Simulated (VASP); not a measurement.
# A VASP study of InBi (SCAN): structure first, properties next, part 3 of 5

Aim: relax InBi with SCAN, compute its properties on that cell and hold them against experiment. Left out of this account: 2 further runs (phonons: its modes failed a check; bands with SCAN: it diverged and was aborted). The start is a cell from a database of measured crystal structures.

VASP 6.6.1, plane waves and PAW; the level of theory is named at each step.

Still holding for the runs below: The k-mesh is coarse for a metal.

So far. Step 2 (Relaxing cell and atoms (SCAN)): It ends with a largest force of 0.004 eV/Å and a pressure of 0.00 GPa. The volume lies +0.8 % from that of the database's start. Step 3 (Single point with fields (SCAN)): In this run the pressure is -0.01 GPa, small enough to go on. The relaxed cell has a = 4.942, c = 4.932 Å (conventional setting).

**4. Bands along the symmetry lines (SCAN)**

Level of this step: SCAN; plane waves and PAW (In_d, Bi_d) (VASP).

Levels along the symmetry lines show where the bands peak and cross; KPOINTS_OPT computes them in the converged potential.

INCAR

```
SYSTEM = InBi
PREC = Accurate
ENCUT = 400
EDIFF = 1E-06
NELM = 100
ISMEAR = 1
SIGMA = 0.2
LREAL = .FALSE.
ALGO = Normal
METAGGA = SCAN
LASPH = .TRUE.
NBANDS = 42
LORBIT = 11
LWAVE = .FALSE.
LCHARG = .FALSE.
KPAR = 4
```

POSCAR

```
InBi
1.0
    4.9420146571      0.0000000000      0.0000000000
    0.0000000000      4.9420146571      0.0000000000
    0.0000000000      0.0000000000      4.9318396706
In Bi
2 2
Direct
    0.0000000000      0.0000000000      0.0000000000
    0.5000000000      0.5000000000      0.0000000000
    0.0000000000      0.5000000000      0.3806499564
    0.5000000000      0.0000000000      0.6193500436
```

KPOINTS

```
Automatic mesh
0
Gamma
5 5 5
0 0 0
```

KPOINTS_OPT

```
Line mode
16
Line-mode
Reciprocal
  0.00000000   0.00000000   0.00000000 GAMMA
  0.00000000   0.50000000   0.00000000 X

  0.00000000   0.50000000   0.00000000 X
  0.50000000   0.50000000   0.00000000 M

  0.50000000   0.50000000   0.00000000 M
  0.00000000   0.00000000   0.00000000 GAMMA

  0.00000000   0.00000000   0.00000000 GAMMA
  0.00000000   0.00000000   0.50000000 Z

  0.00000000   0.00000000   0.50000000 Z
  0.00000000   0.50000000   0.50000000 R

  0.00000000   0.50000000   0.50000000 R
  0.50000000   0.50000000   0.50000000 A

  0.50000000   0.50000000   0.50000000 A
  0.00000000   0.00000000   0.50000000 Z

  0.00000000   0.50000000   0.00000000 X
  0.00000000   0.50000000   0.50000000 R

  0.50000000   0.50000000   0.00000000 M
  0.50000000   0.50000000   0.50000000 A
```

The projector-augmented-wave data sets are In_d and Bi_d (PBE family, release 64).

Run with:

```sh
> mpirun -np 4 vasp_std
```

Output:

```text
[banner, memory and clock lines left out]
running    4 mpi-ranks, on    1 nodes
 distrk:  each k-point on    1 cores,    4 groups
 distr:  one band on    1 cores,    1 groups

 POSCAR found type information on POSCAR InBi
 POSCAR found :  2 types and       4 ions
 [... a notice as in an earlier step ...]

 LDA part: xc-table for (None), standard interpolation
 POSCAR, INCAR and KPOINTS ok, starting setup
 FFT: planning ... GRIDC
 FFT: planning ... GRID_SOFT
 FFT: planning ... GRID
 WAVECAR not read
 entering main loop
       N       E                     dE             d eps       ncg     rms          rms(c)
DAV:   1     0.391722503608E+03    0.39172E+03   -0.24026E+04  1520   0.150E+03
DAV:   2    -0.159393878092E+03   -0.55112E+03   -0.53700E+03  1520   0.440E+02
DAV:   3    -0.231188915381E+03   -0.71795E+02   -0.70653E+02  1738   0.180E+02
DAV:   4    -0.234617602426E+03   -0.34287E+01   -0.34213E+01  1768   0.426E+01
DAV:   5    -0.234826584449E+03   -0.20898E+00   -0.20895E+00  2528   0.874E+00    0.386E+00
DAV:   6    -0.223901042012E+03    0.10926E+02   -0.46652E+00  1842   0.261E+01    0.191E+00
DAV:   7    -0.223891459025E+03    0.95830E-02   -0.44903E-01  1584   0.434E+00    0.138E+00
DAV:   8    -0.223888130848E+03    0.33282E-02   -0.82936E-02  1778   0.203E+00    0.683E-01
DAV:   9    -0.223901179678E+03   -0.13049E-01   -0.65558E-02  1648   0.147E+00    0.377E-01
DAV:  10    -0.223900659417E+03    0.52026E-03   -0.13837E-02  2072   0.573E-01    0.688E-01
DAV:  11    -0.223898362300E+03    0.22971E-02   -0.37374E-03  1870   0.407E-01    0.853E-01
DAV:  12    -0.223898798921E+03   -0.43662E-03   -0.63875E-03  1556   0.458E-01    0.135E+00
DAV:  13    -0.223897882917E+03    0.91600E-03   -0.38533E-03  1992   0.452E-01    0.208E+00
DAV:  14    -0.223897917518E+03   -0.34601E-04   -0.67107E-03  1560   0.579E-01    0.123E+00
DAV:  15    -0.223899616916E+03   -0.16994E-02   -0.18589E-02  1548   0.101E+00    0.706E-01
DAV:  16    -0.223898904652E+03    0.71226E-03   -0.50949E-03  1536   0.407E-01    0.461E-01
DAV:  17    -0.223899132894E+03   -0.22824E-03   -0.61810E-04  1642   0.144E-01    0.223E-01
DAV:  18    -0.223899106499E+03    0.26395E-04   -0.74490E-04  1564   0.168E-01    0.188E-02
DAV:  19    -0.223899094433E+03    0.12066E-04   -0.83104E-05  1546   0.516E-02    0.377E-02
DAV:  20    -0.223899071262E+03    0.23171E-04   -0.35402E-05  1882   0.435E-02    0.414E-02
DAV:  21    -0.223899077190E+03   -0.59278E-05   -0.11716E-05  1560   0.234E-02    0.121E-02
DAV:  22    -0.223899077156E+03    0.34473E-07   -0.16101E-06  1352   0.726E-03
   1 F= -.22389908E+03 E0= -.22389999E+03  d E =0.273698E-02
 Start KPOINTS_OPT (optional k-point list driver)
k-point batch [1-18\144]
       N       E                     dE             ncg
DAV:   1     0.299847951318E+04   -0.67758E+04     1512
DAV:   2    -0.689783499096E+04   -0.98963E+04     1520
DAV:   3    -0.820567501523E+04   -0.13078E+04     1670
DAV:   4    -0.826962208413E+04   -0.63947E+02     1744
DAV:   5    -0.827353371234E+04   -0.39116E+01     2434
DAV:   6    -0.827359230103E+04   -0.58589E-01     2300
DAV:   7    -0.827359431983E+04   -0.20188E-02     2330
DAV:   8    -0.827359438990E+04   -0.70069E-04     2274
DAV:   9    -0.827359439237E+04   -0.24680E-05     1410
DAV:  10    -0.827359439286E+04   -0.49617E-06     1070
[...]
k-point batch [127-144\144]
       N       E                     dE             ncg
DAV:   1     0.278088247254E+04   -0.23126E+05     1528
DAV:   2    -0.709189510441E+04   -0.98728E+04     1512
DAV:   3    -0.836123888849E+04   -0.12693E+04     1818
DAV:   4    -0.841728637068E+04   -0.56047E+02     1792
DAV:   5    -0.842064894696E+04   -0.33626E+01     2448
DAV:   6    -0.842069574980E+04   -0.46803E-01     2248
DAV:   7    -0.842069767058E+04   -0.19208E-02     2376
DAV:   8    -0.842069772401E+04   -0.53432E-04     2312
DAV:   9    -0.842069772562E+04   -0.16016E-05     1344
DAV:  10    -0.842069772602E+04   -0.40321E-06      984
```

Wall time 87 s (4 MPI ranks of Intel Xeon 6975P-C (Granite Rapids), shared host); peak memory 0.93 GiB.

OUTCAR, selected parts (step 4):

```text
 Found     18 irreducible k-points:

   k-points           NKPTS =     18   k-points in BZ     NKDIM =     18   number of bands    NBANDS=     42

   NELECT =      56.0000    total number of electrons

 E-fermi :   6.5200

 k-point     1 :       0.0000    0.0000    0.0000
  band No.  band energies     occupation
    ...
     23       1.9730      2.00000
     24       3.2515      2.00000
     25       3.2515      2.00000
     26       4.0149      2.00000
     27       4.8232      2.00000
     28       7.4988     -0.00000
     29       7.6937     -0.00000
     30       7.6937     -0.00000
     31      10.0962     -0.00000
     32      10.0962     -0.00000
    ...

 k-point     2 :       0.2000    0.0000    0.0000
  band No.  band energies     occupation
    ...
     24       2.1592      2.00000
     25       3.5447      2.00000
     26       4.7094      2.00000
     27       5.8647      2.00004
     28       6.0944      2.01035
     29       7.0014     -0.00347
     30       8.8497     -0.00000
     31       9.0431     -0.00000
     32       9.9158     -0.00000
     33      10.3529     -0.00000
    ...

  Total       -0.0808218     -0.0808218      0.1804019      0.0000000     -0.0000000      0.0000000
  in kB       -1.0750331     -1.0750331      2.3995771      0.0000000     -0.0000000      0.0000000
  external PRESSURE =       0.0831703 kB  Pullay stress =       0.0000000 kB

 POSITION                                       TOTAL-FORCE (eV/Angst)
 -----------------------------------------------------------------------------------
      0.00000      0.00000      0.00000         0.000000      0.000000      0.000000
      2.47101      2.47101      0.00000         0.000000     -0.000000      0.000000
      0.00000      2.47101      1.87730         0.000000      0.000000     -0.003025
      2.47101      0.00000      3.05454         0.000000      0.000000      0.003025
 -----------------------------------------------------------------------------------
    total drift:                                0.000000     -0.000000     -0.000000

  FREE ENERGIE OF THE ION-ELECTRON SYSTEM (eV)
  ---------------------------------------------------
  free  energy   TOTEN  =      -223.8990771555 eV

  energy  without entropy=     -223.9018141354  energy(sigma->0) =     -223.89998948

[... 9 parts as in an earlier step ...]

[... 5 further parts left out ...]
```

Spin-orbit coupling is off here; with elements this heavy it splits and shifts levels by tenths of an eV or more.

This step gave:

| Item | Value |
| --- | --- |
| SCF cycles | 22 |
| bands | 42 |
| Fermi energy | 6.52 eV |
| pressure | 0.008317 GPa |

The electronic bands at the labelled points (eV, zero at the Fermi level; # counts the bands kept):

| point | #3 | #4 | #5 | #6 | #7 | #8 | #9 | #10 |
| --- | --- | --- | --- | --- | --- | --- | --- | --- |
| Γ | -3.27 | -2.50 | -1.70 | 0.98 | 1.17 | 1.17 | 3.58 | 3.58 |
| 0.53 of the way | -2.75 | -1.80 | -1.12 | 0.05 | 0.41 | 2.02 | 2.86 | 3.03 |
| X | -1.86 | -1.86 | -1.55 | -1.55 | 1.84 | 1.84 | 3.17 | 3.17 |
| 0.47 of the way | -1.64 | -1.64 | -0.95 | -0.95 | 2.10 | 2.10 | 2.83 | 2.83 |
| M | -1.12 | -1.12 | 0.04 | 0.04 | 0.95 | 0.95 | 1.24 | 1.24 |
| 0.47 of the way | -2.13 | -1.88 | -0.91 | 0.54 | 0.58 | 1.70 | 2.86 | 3.66 |
| Γ | -3.27 | -2.50 | -1.70 | 0.98 | 1.17 | 1.17 | 3.58 | 3.58 |
| 0.47 of the way | -2.87 | -2.34 | -0.50 | 0.38 | 0.38 | 0.64 | 2.57 | 3.53 |
| Z | -1.72 | -1.72 | -1.26 | -1.26 | -0.86 | 1.54 | 3.08 | 4.04 |
| 0.53 of the way | -1.67 | -1.37 | -1.00 | -0.96 | 0.70 | 1.93 | 2.97 | 3.15 |
| R | -0.82 | -0.82 | -0.82 | -0.82 | 0.19 | 0.19 | 2.43 | 2.43 |
| 0.53 of the way | -3.33 | -3.33 | -2.05 | -2.05 | 2.82 | 2.82 | 4.86 | 4.86 |
| A | -4.00 | -4.00 | -3.48 | -3.48 | 4.67 | 4.67 | 6.10 | 6.10 |
| 0.47 of the way | -3.66 | -3.26 | -1.14 | -0.65 | 1.48 | 2.64 | 3.47 | 4.48 |
| Z | -1.72 | -1.72 | -1.26 | -1.26 | -0.86 | 1.54 | 3.08 | 4.04 |
| jump to X | -1.86 | -1.86 | -1.55 | -1.55 | 1.84 | 1.84 | 3.17 | 3.17 |
| 0.47 of the way | -1.59 | -1.59 | -1.28 | -1.28 | 1.70 | 1.70 | 3.44 | 3.44 |
| R | -0.82 | -0.82 | -0.82 | -0.82 | 0.19 | 0.19 | 2.43 | 2.43 |
| jump to M | -1.12 | -1.12 | 0.04 | 0.04 | 0.95 | 0.95 | 1.24 | 1.24 |
| 0.47 of the way | -2.51 | -2.51 | -2.15 | -2.15 | 3.29 | 3.29 | 3.40 | 3.40 |
| A | -4.00 | -4.00 | -3.48 | -3.48 | 4.67 | 4.67 | 6.10 | 6.10 |

Of the projections kept (In, Bi), the largest for each band there; the rest of the weight can lie on other orbitals:

| point | #3 | #4 | #5 | #6 | #7 | #8 | #9 | #10 |
| --- | --- | --- | --- | --- | --- | --- | --- | --- |
| Γ | Bi 0.66 | In 0.96 | Bi 0.69 | Bi 0.88 | Bi 0.80 | Bi 0.80 | In 0.59 | In 0.59 |
| X | Bi 0.73 | Bi 0.73 | Bi 0.70 | Bi 0.70 | In 0.81 | In 0.81 | Bi 0.69 | Bi 0.69 |
| M | Bi 0.66 | Bi 0.66 | Bi 0.55 | Bi 0.55 | In 0.53 | In 0.53 | Bi 0.57 | Bi 0.57 |
| Γ | Bi 0.66 | In 0.96 | Bi 0.69 | Bi 0.88 | Bi 0.80 | Bi 0.80 | In 0.59 | In 0.59 |
| Z | Bi 0.91 | Bi 0.91 | In 0.59 | In 0.59 | Bi 0.89 | In 0.81 | In 0.62 | Bi 0.64 |
| R | Bi 0.77 | Bi 0.77 | Bi 0.66 | Bi 0.66 | In 0.55 | In 0.55 | In 0.73 | In 0.73 |

There is no gap at this level.

**5. Density of states (SCAN)**

Here the states are counted by energy and projected on the atoms. The mesh is finer than in the run before.

INCAR: that of step 4 with these lines changed.

```diff
@@ -5,3 +5,3 @@
 NELM = 100
-ISMEAR = 1
+ISMEAR = -5
 SIGMA = 0.2
@@ -16 +16,2 @@
 KPAR = 4
+NEDOS = 2001
```

POSCAR is that of step 4.

KPOINTS

```
Automatic mesh
0
Gamma
7 7 7
0 0 0
```

Run with:

```sh
> mpirun -np 4 vasp_std
```

Output:

```text
[... set-up lines as in an earlier step ...]
 entering main loop
       N       E                     dE             d eps       ncg     rms          rms(c)
DAV:   1     0.388642675375E+03    0.38864E+03   -0.23678E+04  3376   0.149E+03
DAV:   2    -0.160244696782E+03   -0.54889E+03   -0.53437E+03  3360   0.438E+02
DAV:   3    -0.231248834838E+03   -0.71004E+02   -0.69969E+02  3868   0.179E+02
DAV:   4    -0.234572362235E+03   -0.33235E+01   -0.33145E+01  3934   0.422E+01
DAV:   5    -0.234772848822E+03   -0.20049E+00   -0.20015E+00  5454   0.863E+00    0.385E+00
DAV:   6    -0.223847547219E+03    0.10925E+02   -0.47139E+00  4102   0.263E+01    0.193E+00
DAV:   7    -0.223834586728E+03    0.12960E-01   -0.49786E-01  3520   0.446E+00    0.140E+00
DAV:   8    -0.223828517977E+03    0.60688E-02   -0.85755E-02  3720   0.206E+00    0.725E-01
DAV:   9    -0.223841803030E+03   -0.13285E-01   -0.78278E-02  3548   0.161E+00    0.435E-01
DAV:  10    -0.223841196678E+03    0.60635E-03   -0.16815E-02  4516   0.609E-01    0.851E-01
DAV:  11    -0.223839174506E+03    0.20222E-02   -0.55307E-03  4226   0.504E-01    0.102E+00
DAV:  12    -0.223840447649E+03   -0.12731E-02   -0.55307E-03  3444   0.429E-01    0.131E+00
DAV:  13    -0.223840075078E+03    0.37257E-03   -0.60741E-04  4948   0.187E-01    0.155E+00
DAV:  14    -0.223840329622E+03   -0.25454E-03   -0.10803E-03  3722   0.215E-01    0.192E+00
DAV:  15    -0.223839849829E+03    0.47979E-03   -0.26225E-04  3438   0.921E-02    0.186E+00
DAV:  16    -0.223839921822E+03   -0.71993E-04   -0.92475E-05  3576   0.580E-02    0.195E+00
DAV:  17    -0.223840460405E+03   -0.53858E-03   -0.15136E-04  3418   0.750E-02    0.191E+00
DAV:  18    -0.223840255522E+03    0.20488E-03   -0.57936E-03  3466   0.549E-01    0.476E-01
DAV:  19    -0.223839963315E+03    0.29221E-03   -0.94384E-04  4262   0.185E-01    0.494E-01
DAV:  20    -0.223839654903E+03    0.30841E-03   -0.30957E-04  3656   0.123E-01    0.304E-01
DAV:  21    -0.223839404294E+03    0.25061E-03   -0.46742E-04  3668   0.143E-01    0.136E-01
DAV:  22    -0.223839234552E+03    0.16974E-03   -0.25766E-04  4184   0.106E-01    0.155E-02
DAV:  23    -0.223839266183E+03   -0.31631E-04   -0.57447E-05  3438   0.439E-02    0.244E-02
DAV:  24    -0.223839275077E+03   -0.88947E-05   -0.32779E-05  3438   0.309E-02    0.227E-02
DAV:  25    -0.223839255399E+03    0.19678E-04   -0.19947E-05  3516   0.281E-02    0.827E-03
DAV:  26    -0.223839244041E+03    0.11358E-04   -0.57503E-06  3906   0.145E-02    0.220E-02
DAV:  27    -0.223839245938E+03   -0.18972E-05   -0.47575E-06  2780   0.137E-02    0.982E-03
DAV:  28    -0.223839253758E+03   -0.78195E-05   -0.59469E-07  1818   0.568E-03    0.937E-03
DAV:  29    -0.223839257455E+03   -0.36975E-05   -0.19583E-06  2764   0.102E-02    0.194E-03
DAV:  30    -0.223839259276E+03   -0.18212E-05   -0.38794E-07  1736   0.432E-03    0.426E-04
DAV:  31    -0.223839258815E+03    0.46182E-06   -0.37832E-08  1734   0.159E-03
   1 F= -.22383926E+03 E0= -.22383926E+03  d E =0.000000E+00
 -----------------------------------------------------------------------------
|                                                                             |
|           W    W    AA    RRRRR   N    N  II  N    N   GGGG   !!!           |
|           W    W   A  A   R    R  NN   N  II  NN   N  G    G  !!!           |
|           W    W  A    A  R    R  N N  N  II  N N  N  G       !!!           |
|           W WW W  AAAAAA  RRRRR   N  N N  II  N  N N  G  GGG   !            |
|           WW  WW  A    A  R   R   N   NN  II  N   NN  G    G                |
|           W    W  A    A  R    R  N    N  II  N    N   GGGG   !!!           |
|                                                                             |
|     Tetrahedron method does not include variations of the Fermi             |
|     occupations, so forces and stress will be inaccurate. We suggest        |
|     using a different smearing scheme ISMEAR = 1 or 2 for metals in         |
|     relaxations.                                                            |
|                                                                             |
 -----------------------------------------------------------------------------
```

The job ended after 66 s (4 MPI ranks; peak memory 1 GiB).

OUTCAR, selected parts (step 5):

```text
   k-points           NKPTS =     40   k-points in BZ     NKDIM =     40   number of bands    NBANDS=     42

   NELECT =      56.0000    total number of electrons

 E-fermi :   6.6625

 k-point     1 :       0.0000    0.0000    0.0000
  band No.  band energies     occupation
    ...
     23       1.9623      2.00000
     24       3.2691      2.00000
     25       3.2691      2.00000
     26       4.0088      2.00000
     27       4.8197      2.00000
     28       7.5051      0.09236
     29       7.7297      0.00000
     30       7.7297      0.00000
     31      10.0894      0.00000
     32      10.0894      0.00000
    ...

  Total       -0.4725105     -0.4725105      0.3208657      0.0000000     -0.0000000      0.0000000
  in kB       -6.2849965     -6.2849965      4.2679259      0.0000000     -0.0000000      0.0000000
  external PRESSURE =      -2.7673557 kB  Pullay stress =       0.0000000 kB

 POSITION                                       TOTAL-FORCE (eV/Angst)
 -----------------------------------------------------------------------------------
      0.00000      0.00000      0.00000        -0.000000     -0.000000      0.000000
      2.47101      2.47101      0.00000         0.000000      0.000000      0.000000
      0.00000      2.47101      1.87730        -0.000000     -0.000000     -0.212304
      2.47101      0.00000      3.05454         0.000000      0.000000      0.212304
 -----------------------------------------------------------------------------------
    total drift:                                0.000000     -0.000000     -0.000000

  FREE ENERGIE OF THE ION-ELECTRON SYSTEM (eV)
  ---------------------------------------------------
  free  energy   TOTEN  =      -223.8392588146 eV

  energy  without entropy=     -223.8392588146  energy(sigma->0) =     -223.83925881

[... 7 parts as in an earlier step ...]

[... 9 further parts left out ...]
```

On this mesh force components of up to 0.21 eV/Å appear, so the relaxed positions are not converged with the sampling. With tetrahedra the forces and stress of a metal are not exact derivatives of the energy.

Numbers from this step:

```yaml
scf_cycles: 31
irreducible_k_points: 40
free_energy_toten: -223.8393 eV
fermi_energy: 6.662 eV
pressure: -0.2767 GPa
dos_at_the_fermi_level: 0.5476 states/eV/cell
```

The density of states has structure finer than the step of the table below, so its rows give means over 0.5 eV, whole bins alone (the curve runs from -12.0 to 4.18 eV). Peaks (eV: height): total -10.71: 6.37, -0.70: 3.67, 2.69: 3.28, 3.24: 3.64; Bi p -2.75: 0.655, -1.96: 0.844, -0.70: 1.09, 3.16: 0.729; In p -0.70: 0.455, 2.69: 0.559, 3.24: 0.688, 3.71: 0.779; In s -10.71: 0.201, -5.82: 1.10, -1.09: 0.250, 1.19: 0.331; Bi s -10.71: 4.37.

States under -12.0 eV and over 4.2 eV are left out. Density of states against energy, zero at the Fermi level; means over each step; values in states/eV/cell:

| energy (eV) | total | Bi p | In p | In s | Bi s |
| --- | --- | --- | --- | --- | --- |
| -11.5 | 1.72 | 0.00865 | 0.0234 | 0.0599 | 1.08 |
| -11.0 | 2.65 | 0.0131 | 0.0423 | 0.0516 | 1.80 |
| -10.5 | 2.29 | 0.0148 | 0.0330 | 0.0602 | 1.60 |
| -10.0 | 0.234 | 0.00149 | 0.00361 | 0.00219 | 0.174 |
| -9.5 | 0 | 0 | 0 | 0 | 0 |
| -9.0 | 0 | 0 | 0 | 0 | 0 |
| -8.5 | 0 | 0 | 0 | 0 | 0 |
| -8.0 | 0 | 0 | 0 | 0 | 0 |
| -7.5 | 0 | 0 | 0 | 0 | 0 |
| -7.0 | 0 | 0 | 0 | 0 | 0 |
| -6.5 | 0.260 | 0.0280 | 0.00359 | 0.0826 | 0.0232 |
| -6.0 | 2.24 | 0.243 | 0.0300 | 0.762 | 0.166 |
| -5.5 | 2.53 | 0.268 | 0.0525 | 0.908 | 0.152 |
| -5.0 | 1.74 | 0.169 | 0.0442 | 0.639 | 0.145 |
| -4.5 | 0.703 | 0.0727 | 0.0296 | 0.251 | 0.0431 |
| -4.0 | 0.552 | 0.0993 | 0.0504 | 0.104 | 0.00776 |
| -3.5 | 0.908 | 0.208 | 0.103 | 0.0725 | 0.00780 |
| -3.0 | 1.78 | 0.448 | 0.226 | 0.0638 | 0.0220 |
| -2.5 | 2.16 | 0.568 | 0.259 | 0.0858 | 0.0325 |
| -2.0 | 2.73 | 0.764 | 0.281 | 0.155 | 0.0427 |
| -1.5 | 2.40 | 0.672 | 0.250 | 0.169 | 0.0508 |
| -1.0 | 2.99 | 0.835 | 0.351 | 0.196 | 0.0743 |
| -0.5 | 2.61 | 0.815 | 0.325 | 0.0848 | 0.0564 |
| 0.0 | 0.730 | 0.222 | 0.0911 | 0.0409 | 0.0141 |
| 0.5 | 1.19 | 0.318 | 0.154 | 0.141 | 0.0211 |
| 1.0 | 1.53 | 0.376 | 0.156 | 0.236 | 0.0352 |
| 1.5 | 1.94 | 0.468 | 0.210 | 0.233 | 0.0523 |
| 2.0 | 2.25 | 0.536 | 0.267 | 0.178 | 0.0493 |
| 2.5 | 2.27 | 0.457 | 0.358 | 0.0961 | 0.0402 |
| 3.0 | 2.89 | 0.588 | 0.511 | 0.0954 | 0.0337 |
| 3.5 | 3.16 | 0.587 | 0.654 | 0.0697 | 0.0327 |

Force by atom:

| atom | x (eV/Å) | y (eV/Å) | z (eV/Å) | size |
| --- | --- | --- | --- | --- |
| In1 | 0.000 | 0.000 | 0.000 | 0.000 |
| In2 | 0.000 | 0.000 | 0.000 | 0.000 |
| Bi3 | 0.000 | 0.000 | -0.212 | 0.212 |
| Bi4 | 0.000 | 0.000 | 0.212 | 0.212 |

The finer mesh and the other smearing move the Fermi level by +0.14 eV from the 5×5×5 run, one measure of the sampling error in the zero of the bands above. Of the states within 0.3 eV of the Fermi level, the largest shares in the PAW spheres are Bi p 30 %, In p 13 % and In s 6 %. The rest lies in smaller channels or between the spheres.

(Continued in part 4 of 5.)

[Lines on the potential files, build, host, timing and source positions are cut from VASP's logs without a mark.]

[Logs are printed without paths, hosts, clocks, repeated set-up lines and the standing remarks that a program may print on its own settings, such as how far it seeks lower states.]

[Hosts, paths, dates, database ids (printed as entryN), source tags and the programs' standing remarks are cut or masked in the printed files.]

[A measured line is paired with the nearest computed mode of its activity, which favours agreement.]

[In band tables of VASP the shares of atoms and orbitals are scaled to a sum of 1 inside the atoms' spheres.]
